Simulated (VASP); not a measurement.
Given:

```xyz
53
Lattice="0.0000 8.9883 8.9883 8.9883 0.0000 8.9883 8.9883 8.9883 0.0000" Properties=species:S:1:pos:R:3 pbc="T T T"
Mg     0.0000     0.0000     0.0000
Mg     2.9961     2.9961     0.0000
Mg     5.9922     5.9922     0.0000
Mg     2.9961     0.0000     2.9961
Mg     5.9922     2.9961     2.9961
Mg     8.9883     5.9922     2.9961
Mg     5.9922     0.0000     5.9922
Mg     8.9883     2.9961     5.9922
Mg    11.9844     5.9922     5.9922
Mg     0.0000     2.9961     2.9961
Mg     2.9961     5.9922     2.9961
Mg     5.9922     8.9883     2.9961
Mg     2.9961     2.9961     5.9922
Mg     5.9922     5.9922     5.9922
Mg     5.9922     2.9961     8.9883
Mg     8.9883     5.9922     8.9883
Mg    11.9844     8.9883     8.9883
Mg     0.0000     5.9922     5.9922
Mg     2.9961     8.9883     5.9922
Mg     5.9922    11.9844     5.9922
Mg     2.9961     5.9922     8.9883
Mg     5.9922     8.9883     8.9883
Mg     8.9883    11.9844     8.9883
Mg     5.9922     5.9922    11.9844
Mg     8.9883     8.9883    11.9844
Mg    11.9844    11.9844    11.9844
Se     1.4980     1.4980     1.4980
Se     4.4942     4.4942     1.4980
Se     7.4902     7.4902     1.4980
Se     4.4942     1.4980     4.4942
Se     7.4903     4.4942     4.4942
Se    10.5338     7.5231     4.5148
Se     7.4902     1.4980     7.4902
Se    10.4864     4.4942     7.4902
Se    13.4825     7.4902     7.4902
Se     1.4980     4.4942     4.4942
Se     4.4942     7.4903     4.4942
Se     7.5241    10.5308     4.5272
Se     4.4942     4.4942     7.4903
Se     7.5115     7.4611     7.5106
Se    10.5265    10.5045     7.4593
Se     7.4902     4.4942    10.4864
Se    10.4864     7.4903    10.4864
Se    13.4825    10.4864    10.4864
Se     1.4980     7.4902     7.4902
Se     4.4942    10.4864     7.4902
Se     7.4902    13.4825     7.4902
Se     4.4942     7.4902    10.4864
Se     7.4903    10.4864    10.4864
Se    10.4864    13.4825    10.4864
Se     7.4902     7.4902    13.4825
Se    10.4864    10.4864    13.4825
Se    13.4825    13.4825    13.4825
```
Cell charge -1.

Method: PBE GGA, VASP's PBE PAW potentials (set 64) (plane waves; VASP 6.6.1). Run with PREC = Normal, LREAL = Auto, ISYM = 0, NELECT = 215.0, EDIFF = 1E-5, 400 eV cut-off, 1×1×1 Γ-centred mesh, Gaussian smearing of 0.050 eV, potentials Mg Se. The cell's moment is fixed (NUPDOWN = 1).

The cell is charged, with a uniform compensating background. The supercell is sampled at Γ alone, which is coarse: total energies, pressure and levels can be off, energies of defects by several tenths of an eV. The run has a spin-polarised start.

Question: The ions are relaxed. Predict the relaxed structure.

Answer: 
```xyz
53
Lattice="0.0000 8.9883 8.9883 8.9883 0.0000 8.9883 8.9883 8.9883 0.0000" Properties=species:S:1:pos:R:3 pbc="T T T"
Mg     8.9876     8.9876     0.0132
Mg     2.9954    11.9806     8.9854
Mg     5.9978     5.9960     0.0035
Mg    11.9632     8.9682     3.0189
Mg     6.0000    11.9847    11.9833
Mg     9.0196     6.0256     3.0282
Mg    14.9700     8.9885     5.9925
Mg     8.9869     3.0081     5.9915
Mg    11.9622     6.0176     5.9701
Mg     8.9668    11.9605     3.0230
Mg    11.9865     5.9992    11.9861
Mg     6.0276     9.0208     3.0312
Mg    11.9661    11.9655     6.0086
Mg     6.0207     6.0188     6.0159
Mg    14.9740    11.9893     8.9942
Mg     8.9697     6.0121     8.9684
Mg    11.9626     9.0131     8.9635
Mg     8.9887    14.9696     5.9923
Mg     3.0086     8.9871     5.9919
Mg     6.0179    11.9618     5.9703
Mg    11.9892    14.9741     8.9947
Mg     6.0212     8.9629     8.9614
Mg     9.0159    11.9587     8.9609
Mg    14.9740    14.9746    11.9788
Mg     8.9881     8.9887    11.9715
Mg    11.9897    11.9896    11.9772
Se     1.5007     1.5020     1.4982
Se     4.4948     4.4943     1.4986
Se     7.4897     7.4905     1.5064
Se     4.5005     1.5042     4.4870
Se     7.4907     4.4992     4.4892
Se    10.5169     7.4770     4.4779
Se     7.4911     1.4974     7.4906
Se    10.4915     4.4933     7.4926
Se    13.4843     7.4872     7.4957
Se     1.5047     4.4991     4.4877
Se     4.5004     7.4901     4.4920
Se     7.4787    10.5134     4.4847
Se     4.4966     4.4966     7.4831
Se     7.4737     7.4615     7.5191
Se    10.5194    10.5150     7.5104
Se     7.4959     4.4919    10.4875
Se    10.4910     7.4900    10.4841
Se    13.4860    10.4787    10.4895
Se     1.4967     7.4919     7.4904
Se     4.4986    10.4876     7.4941
Se     7.4889    13.4829     7.4962
Se     4.4964     7.4967    10.4840
Se     7.4907    10.4890    10.4808
Se    10.4788    13.4847    10.4880
Se     7.4911     7.4912    13.4838
Se    10.4850    10.4849    13.4838
Se    13.4812    13.4819    13.4906
```
Cell charge -1. The cell ends with 1.00 μB, on the first 30 sites 0.00 0.00 0.00 0.00 0.00 0.00 0.00 0.00 0.00 0.00 0.00 0.00 0.00 0.00 0.00 0.00 0.00 0.00 0.00 0.00 0.00 0.00 0.00 0.00 0.00 0.00 0.00 0.00 0.00 0.00 μB.

Question: How much energy does the relaxation gain?

Answer: The energy (σ→0) changes by -3.0 meV/atom, in 8 ionic steps.

The cell is a supercell with a defect, built from a database entry that may be metastable or hypothetical: vac_Mg, charge -1.
